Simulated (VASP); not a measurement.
TlBr (CsCl type) is relaxed at rising pressure, each step from the one before. Symmetry mostly holds the structure type, and other phases were not tried. The mesh follows the cell, and a change of mesh leaves a small step in the series.

Input:

```cif
data_BrTl
_chemical_formula_sum 'Tl1 Br1'
_space_group_name_H-M_alt 'Pm-3m'
_space_group_IT_number 221
_space_group_name_Hall '-P 4 2 3'
_cell_length_a 3.91047
_cell_length_b 3.91047
_cell_length_c 3.91047
_cell_angle_alpha 90.000
_cell_angle_beta 90.000
_cell_angle_gamma 90.000
loop_
_atom_site_label
_atom_site_type_symbol
_atom_site_symmetry_multiplicity
_atom_site_Wyckoff_symbol
_atom_site_fract_x
_atom_site_fract_y
_atom_site_fract_z
_atom_site_occupancy
Tl1 Tl 1 a 0.00000 0.00000 0.00000 1
Br1 Br 1 b 0.50000 0.50000 0.50000 1
```

Calculation: PBEsol GGA, VASP's PBE PAW potentials (set 64) (plane waves; VASP). Numerical set-up: 500 eV cut-off, 7×7×7 Γ-centred mesh, Gaussian smearing of 0.050 eV up to 20 GPa and first-order Methfessel–Paxton smearing of 0.1 eV at 30 and 45 GPa, potentials Tl_d Br.

```
P (GPa)  V (Å³/atom)  H − H(0) (eV/atom)  space group    k-mesh
-------  -----------  ------------------  -----------  --------
0              29.90               0.000        Pm-3m     7×7×7
5              26.27               0.871        Pm-3m     7×7×7
10             24.22               1.657        Pm-3m     7×7×7
20             21.67               3.085        Pm-3m     8×8×8
30             20.05               4.388        Pm-3m  11×11×11
45             18.40               6.185        Pm-3m  11×11×11
```

Pressures at which the relaxation failed are left out.

The compound is TlBr in the CsCl type structure.
